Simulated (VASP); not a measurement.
# LuPb2 (P6/mmm) in VASP: a series of runs

Runs on LuPb2. Level: LDA. Tasks: single point.

All numbers are computed with VASP 6.6.1; they aren't measurements. Logs are shortened: lines on timing, memory, paths and dates and some standing lists are left out, and cuts for length are marked.

**1. The cell of the first run**

Symmetry: P6/mmm, No. 191, hexagonal system. The conventional cell has a = 5.359 Å, b = 5.359 Å, c = 3.206 Å, α = 90.00°, β = 90.00°, γ = 120.00°. Within 4.2 Å of Lu (site symmetry 6/mmm) lie 2 Lu at 3.21 Å and 12 Pb at 3.48 Å. Pb (site symmetry -6m2) has 5 Pb at 3.09 to 3.21 Å and 6 Lu at 3.48 Å within 4.1 Å.

**2. Single point, LDA**

INCAR reads:

```
SYSTEM = LuPb2
  PREC = Accurate
  ENCUT = 520
  EDIFF = 1E-7
  ISMEAR = -1
  SIGMA = 0.05
  LREAL = .FALSE.
  LASPH = .TRUE.
  NELM = 100
  ALGO = Normal
  ISIF = 2
  LWAVE = .FALSE.
  LCHARG = .TRUE.
  GGA = CA
  LELF = .TRUE.
  LVHAR = .TRUE.
  NBANDS = 34
```

KPOINTS reads:

```
regular mesh
0
G
  5 5 6
  0 0 0
```

POSCAR reads:

```
LuPb2
1.0
    5.3594829316      0.0000000000      0.0000000000
   -2.6797414658      4.6414483699      0.0000000000
    0.0000000000      0.0000000000      3.2064204554
Lu Pb
1 2
Direct
    0.0000000000      0.0000000000      0.0000000000
    0.3333333333      0.6666666667      0.5000000000
    0.6666666667      0.3333333333      0.5000000000
```

Potentials or basis: VASP PAW PBE potentials, release 64 (Lu, Pb_d).

Run with:

```
cat potpaw_PBE.64/Lu/POTCAR potpaw_PBE.64/Pb_d/POTCAR > POTCAR
mpirun -np 1 vasp_std > vasp.out
```

OUTCAR:

```text
SYSTEM = LuPb2
   PREC = Accurate
   ENCUT = 520
   EDIFF = 1E-7
   ISMEAR = -1
   LREAL = .FALSE.
   LASPH = .TRUE.
   NELM = 100
   ISIF = 2
   GGA = CA

 ion  position               nearest neighbor table
   1  0.000  0.000  0.000-   2 3.48   3 3.48   2 3.48   3 3.48   2 3.48   2 3.48   3 3.48   3 3.48
                             3 3.48   3 3.48   2 3.48   2 3.48
   2  0.333  0.667  0.500-   3 3.09   3 3.09   3 3.09   1 3.48   1 3.48   1 3.48   1 3.48   1 3.48
                             1 3.48
   3  0.667  0.333  0.500-   2 3.09   2 3.09   2 3.09   1 3.48   1 3.48   1 3.48   1 3.48   1 3.48
                             1 3.48

  LATTYP: Found a hexagonal cell.
 ALAT       =     5.3594829316
 C/A-ratio  =     0.5982704855

  Lattice vectors:

 A1 = (   5.3594829316,   0.0000000000,   0.0000000000)
 A2 = (  -2.6797414658,   4.6414483699,   0.0000000000)
 A3 = (   0.0000000000,   0.0000000000,   3.2064204554)

Analysis of symmetry for initial positions (statically):
=====================================================================
 Subroutine PRICEL returns:
 Original cell was already a primitive cell.

 Routine SETGRP: Setting up the symmetry group for a
 hexagonal supercell.

 Subroutine GETGRP returns: Found 24 space group operations
 (whereof 24 operations were pure point group operations)
 out of a pool of 24 trial point group operations.

The static configuration has the point symmetry D_6h.

Analysis of symmetry for dynamics (positions and initial velocities):
=====================================================================
 Subroutine PRICEL returns:
 Original cell was already a primitive cell.

 Routine SETGRP: Setting up the symmetry group for a
 hexagonal supercell.

 Subroutine GETGRP returns: Found 24 space group operations
 (whereof 24 operations were pure point group operations)
 out of a pool of 24 trial point group operations.

The dynamic configuration has the point symmetry D_6h.

 Subroutine INISYM returns: Found 24 space group operations
 (whereof 24 operations are pure point group operations),
 and found     1 'primitive' translations

----------------------------------------------------------------------------------------

                                     Primitive cell

  volume of cell :      79.7622

  direct lattice vectors                    reciprocal lattice vectors
     5.359482932  0.000000000  0.000000000     0.186585164  0.107724994  0.000000000
    -2.679741466  4.641448370  0.000000000     0.000000000  0.215449989  0.000000000
     0.000000000  0.000000000  3.206420455     0.000000000  0.000000000  0.311874258

  length of vectors
     5.359482932  5.359482932  3.206420455     0.215449989  0.215449989  0.311874258

  position of ions in fractional coordinates (direct lattice)
     0.000000000  0.000000000  0.000000000
     0.333333333  0.666666667  0.500000000
     0.666666667  0.333333333  0.500000000

  ion indices of the primitive-cell ions
   primitive index   ion index
                 1           1
                 2           2
                 3           3

----------------------------------------------------------------------------------------

 KPOINTS: regular mesh

Automatic generation of k-mesh.
 Grid dimensions read from file:
 generate k-points for:    5    5    6

 Generating k-lattice:

  Cartesian coordinates                     Fractional coordinates (reciprocal lattice)
     0.037317033  0.021544999  0.000000000     0.200000000 -0.000000000  0.000000000
     0.000000000  0.043089998  0.000000000     0.000000000  0.200000000  0.000000000
     0.000000000  0.000000000  0.051979043     0.000000000  0.000000000  0.166666667

  Length of vectors
     0.043089998  0.043089998  0.051979043

  Shift w.r.t. Gamma in fractional coordinates (k-lattice)
     0.000000000  0.000000000  0.000000000

 Subroutine IBZKPT returns following result:
 ===========================================

 Found     20 irreducible k-points:

 Following reciprocal coordinates:
            Coordinates               Weight
  0.000000  0.000000  0.000000      1.000000
  0.200000 -0.000000  0.000000      6.000000
  0.400000 -0.000000  0.000000      6.000000
  0.200000  0.200000  0.000000      6.000000
  0.400000  0.200000  0.000000      6.000000
  0.000000  0.000000  0.166667      2.000000
[... 12 lines left out ...]
  0.200000  0.200000  0.500000      6.000000
  0.400000  0.200000  0.500000      6.000000
   k-points           NKPTS =     20   k-points in BZ     NKDIM =     20   number of bands    NBANDS=     34
   number of dos      NEDOS =    301   number of ions     NIONS =      3
   total plane-waves  NPLWV =  38400
   dimension x,y,z NGX =    40 NGY =   40 NGZ =   24
   dimension x,y,z NGXF=    80 NGYF=   80 NGZF=   48
   ions per type =               1   2
   NGX,Y,Z   is equivalent  to a cutoff of  12.41, 12.41, 12.44 a.u.
   NGXF,Y,Z  is equivalent  to a cutoff of  24.82, 24.82, 24.89 a.u.
 SYSTEM =  LuPb2
   PREC   = accura    normal or accurate (medium, high low for compatibility)
   ISTART =      0    job   : 0-new  1-cont  2-samecut
   ICHARG =      2    charge: 1-file 2-atom 10-const
   ISPIN  =      1    spin polarized calculation?
   LNONCOLLINEAR =      F non collinear calculations
   LSORBIT =      F    spin-orbit coupling
   LASPH  =      T    aspherical Exc in radial PAW
   ENCUT  =  520.0 eV  38.22 Ry    6.18 a.u.   9.97  9.97  5.96*2*pi/ulx,y,z
   NELM   =    100;   NELMIN=  2; NELMDL= -5     # of ELM steps
   EDIFF  = 0.1E-06   stopping-criterion for ELM
   LREAL  =      F    real-space projection
   EDIFFG = 0.1E-05   stopping-criterion for IOM
   NSW    =      0    number of steps for IOM
   IBRION =     -1    ionic relax: 0-MD 1-quasi-New 2-CG
   NFREE  =      0    steps in history (QN), initial steepest desc. (CG)
   ISIF   =      2    stress and relaxation
   ISYM   =      2    0-nonsym 1-usesym 2-fastsym
   POTIM  = 0.5000    time-step for ionic-motion
   TEBEG  =    0.0;   TEEND  =   0.0 temperature during run
   PSTRESS=    0.0 pullay stress
   NELECT =      53.0000    total number of electrons
   NUPDOWN=      -1.0000    fix difference up-down
   EMIN   =  10.00;   EMAX   =-10.00  energy-range for DOS
   EFERMI =   0.00;   METHOD = LEGACY
   ISMEAR =    -1;   SIGMA  =   0.05  broadening in eV -4-tet -1-fermi 0-gaus
   EFERMI_NEDOS =   21; number of points for ismear=-14 and -15
   IALGO  =     38    algorithm
   IMIX   =      4    mixing-type and parameters
     AMIX     =   0.40;   BMIX     =  1.00
     AMIX_MAG =   1.60;   BMIX_MAG =  1.00
  volume/ion in A,a.u.               =      26.59       179.42
  Fermi-wavevector in a.u.,A,eV,Ry     =   1.428569  2.699604 27.766889  2.040809
  Thomas-Fermi vector in A             =   2.548616
   LORBIT       =      0    0 simple, 1 ext, 2 COOP (PROOUT), +10 PAW based schemes
   GGA     = CA    functional components
   LHFCALC =     F    Hartree Fock is set to
   AEXX    =    0.0000 exact exchange contribution
   IVDW    =     0    specifies the selected vdW correction
   LEPSILON=     F    determine dielectric tensor
   LRPA    =     F    only Hartree local field effects (RPA)
 non-spin polarized calculation
  energy-cutoff  :      520.00
  volume of cell :       79.76
 maximum number of plane-waves:      2172
 NGX is ok and might be reduce to    40
   NGX = 19   NGY = 19   NGZ = 11

 number of electron      53.0000013 magnetization

 Free energy of the ion-electron system (eV)
  ---------------------------------------------------
  ext. energy  EPLUGINS =         0.00000000
  ---------------------------------------------------
  free energy    TOTEN  =       -14.09002128 eV

  energy without entropy =      -14.06212341  energy(sigma->0) =      -14.07607234

 E-fermi :   6.7432     XC(G=0): -11.1986

 val. band max:        6.7161908893   @ k =   0.4000   0.2000   0.1667
 cond. band min:       6.7894492796   @ k =   0.2000  -0.0000   0.0000
 fundamental gap:      0.0732583903
 Fermi energy:         6.7432007994

 k-point     1 :       0.0000    0.0000    0.0000
  band No.  band energies     occupation
      1     -50.0287      2.00000
      2     -20.9291      2.00000
      3     -20.9291      2.00000
      4     -20.5374      2.00000
      5     -10.5281      2.00000
      6     -10.2731      2.00000
[... 26 lines left out ...]
     33      11.3909      0.00000
     34      11.3909      0.00000

 k-point     2 :       0.2000   -0.0000    0.0000
  band No.  band energies     occupation
      1     -50.0287      2.00000
      2     -20.9305      2.00000
      3     -20.9292      2.00000
      4     -20.5374      2.00000
      5     -10.5161      2.00000
      6     -10.3424      2.00000
[... 26 lines left out ...]
     33      11.9719      0.00000
     34      12.1224      0.00000

 k-point     3 :       0.4000   -0.0000    0.0000
  band No.  band energies     occupation
      1     -50.0287      2.00000
      2     -20.9327      2.00000
      3     -20.9294      2.00000
      4     -20.5375      2.00000
      5     -10.4851      2.00000
      6     -10.4287      2.00000
[... 26 lines left out ...]
     33      12.4341      0.00000
     34      13.3420      0.00000

 k-point     4 :       0.2000    0.2000    0.0000
  band No.  band energies     occupation
      1     -50.0287      2.00000
      2     -20.9319      2.00000
      3     -20.9298      2.00000
      4     -20.5375      2.00000
      5     -10.4952      2.00000
      6     -10.3954      2.00000
[... 26 lines left out ...]
     33      12.9949      0.00000
     34      13.1503      0.00000

 k-point     5 :       0.4000    0.2000    0.0000
  band No.  band energies     occupation
      1     -50.0287      2.00000
      2     -20.9324      2.00000
      3     -20.9304      2.00000
      4     -20.5375      2.00000
      5     -10.4610      2.00000
      6     -10.4513      2.00000
[... 473 lines left out ...]
 k-point    18 :       0.4000   -0.0000    0.5000
  band No.  band energies     occupation
      1     -50.0019      2.00000
      2     -21.0635      2.00000
      3     -20.8701      2.00000
      4     -20.8693      2.00000
      5     -10.3195      2.00000
      6     -10.3185      2.00000
[... 26 lines left out ...]
     33      10.6684      0.00000
     34      11.5791      0.00000

 k-point    19 :       0.2000    0.2000    0.5000
  band No.  band energies     occupation
      1     -50.0019      2.00000
      2     -21.0636      2.00000
      3     -20.8698      2.00000
      4     -20.8693      2.00000
      5     -10.3430      2.00000
      6     -10.3267      2.00000
[... 26 lines left out ...]
     33      10.4931      0.00000
     34      11.8347      0.00000

 k-point    20 :       0.4000    0.2000    0.5000
  band No.  band energies     occupation
      1     -50.0019      2.00000
      2     -21.0633      2.00000
      3     -20.8702      2.00000
      4     -20.8697      2.00000
      5     -10.3804      2.00000
      6     -10.3378      2.00000
[... 26 lines left out ...]
     33      11.7326      0.00000
     34      12.4610      0.00000

------------------------ aborting loop because EDIFF is reached ----------------------------------------

  FORCE on cell =-STRESS in cart. coord.  units (eV):
  Direction    XX          YY          ZZ          XY          YZ          ZX
  --------------------------------------------------------------------------------------
  -------------------------------------------------------------------------------------
  Total        0.7307616      0.7307616      0.7120440      0.0000000      0.0000000     -0.0000000
  in kB       14.6787610     14.6787610     14.3027828      0.0000000      0.0000000     -0.0000000
  external PRESSURE =      14.5534349 kB  Pullay stress =       0.0000000 kB

 VOLUME and BASIS-vectors are now :
 -----------------------------------------------------------------------------
  energy-cutoff  :      520.00
  volume of cell :       79.76
      direct lattice vectors                 reciprocal lattice vectors
     5.359482932  0.000000000  0.000000000     0.186585164  0.107724994  0.000000000
    -2.679741466  4.641448370  0.000000000     0.000000000  0.215449989  0.000000000
     0.000000000  0.000000000  3.206420455     0.000000000  0.000000000  0.311874258

 POSITION                                       TOTAL-FORCE (eV/Angst)
 -----------------------------------------------------------------------------------
      0.00000      0.00000      0.00000         0.000000      0.000000      0.000000
     -0.00000      3.09430      1.60321         0.000000     -0.000000     -0.000000
      2.67974      1.54715      1.60321        -0.000000      0.000000      0.000000
 -----------------------------------------------------------------------------------
    total drift:                                0.000000     -0.000000      0.000000

  FREE ENERGIE OF THE ION-ELECTRON SYSTEM (eV)
  ---------------------------------------------------
  free  energy   TOTEN  =       -14.0900212782 eV

  energy  without entropy=      -14.0621234080  energy(sigma->0) =      -14.07607234
```

Run time: 25 s. Hardware: 1 thread of Intel Xeon 6975P-C (Granite Rapids), shared host; peak memory 0.19 GiB.

What came out:

| Property | Result |
| --- | --- |
| Free energy | -14.0900 eV |
| Pressure | 1.5 GPa |
| Band gap on the k mesh | zero (an odd number of electrons rules out a gap without spin polarisation) |

Caveat: the PAW data sets were made with another functional, which shifts forces and pressure a little; spin-orbit coupling is left out, which moves the levels of the heavy elements.

**3. Single point, LDA**

This run uses another cell than the first one, of 27.13 Å³/atom.

INCAR reads:

```
PREC = Accurate
ENCUT = 520
EDIFF = 1E-6
ISMEAR = -1
SIGMA = 0.05
LREAL = False
LASPH = True
NELM = 60
ALGO = Normal
ISIF = 2
LWAVE = False
LCHARG = False
GGA = CA
NBANDS = 34
```

KPOINTS reads:

```
Automatic mesh
0
Gamma
  5 5 6
```

POSCAR reads:

```
LuPb2
1.0
    5.3956967527      0.0000000000      0.0000000000
   -2.6978483763      4.6728104589      0.0000000000
    0.0000000000      0.0000000000      3.2280861157
Lu Pb
1 2
Direct
    0.0000000000      0.0000000000      0.0000000000
    0.3333333333      0.6666666667      0.5000000000
    0.6666666667      0.3333333333      0.5000000000
```

Potentials or basis: VASP PAW PBE potentials, release 64 (Lu, Pb_d).

Run with:

```
cat potpaw_PBE.64/Lu/POTCAR potpaw_PBE.64/Pb_d/POTCAR > POTCAR
mpirun -np 1 vasp_std > vasp.out
```

Run time: 23 s. Hardware: 1 thread of Intel Xeon 6975P-C (Granite Rapids), shared host; peak memory 0.19 GiB.

It converged, with:

```
Free energy            : -14.0991 eV
Pressure               : 0.2 GPa
Band gap on the k mesh : zero (an odd number of electrons rules out a gap without spin polarisation)
```

Levels at points of the mesh, in eV from the Fermi level:
| k point | band 23 | band 24 | band 25 | band 26 | band 27 | band 28 | band 29 | band 30 | band 31 | band 32 |
| --- | --- | --- | --- | --- | --- | --- | --- | --- | --- | --- |
| (0.00, 0.00, 0.00) | -5.81 | -3.46 | -3.46 | -1.68 | -0.09 | -0.09 | 2.44 | 3.88 | 3.88 | 4.27 |
| (0.00, 0.00, 0.50) | -5.18 | -4.68 | -0.95 | -0.95 | -0.58 | -0.48 | -0.48 | 1.27 | 1.27 | 4.01 |

Caveat: the PAW data sets were made with another functional, which shifts forces and pressure a little; spin-orbit coupling is left out, which moves the levels of the heavy elements.
